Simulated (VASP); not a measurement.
Data:

```
SnSe2
1.0
    1.95291    -3.38065     0.00000
    1.95291     3.38065     0.00000
    0.00000     0.00000     6.26813
Sn Se
1 2
Direct
  0.00000   0.00000   0.00000
  0.33333   0.66667   0.25000
  0.67597   0.34263   0.75000
```

These are PBE GGA, VASP's PBE PAW potentials (set 64) (plane waves; VASP 6.6.1) values and carry that method's errors. Settings: 400 eV cut-off, 6×6×3 Γ-centred mesh, Gaussian smearing of 0.050 eV, potentials Sn_d Se.

Estimate the energy per atom (σ→0), largest force.

| Property | Result |
|---|---|
| energy per atom (σ→0) | -3.945 eV/atom |
| largest force | 0.151 eV/Å |

The absolute energy has meaning only against runs of the same code, potentials and settings.

The compound is SnSe2 in the 1T layered structure. The cell was not relaxed at this level, atoms are displaced from their ideal sites.
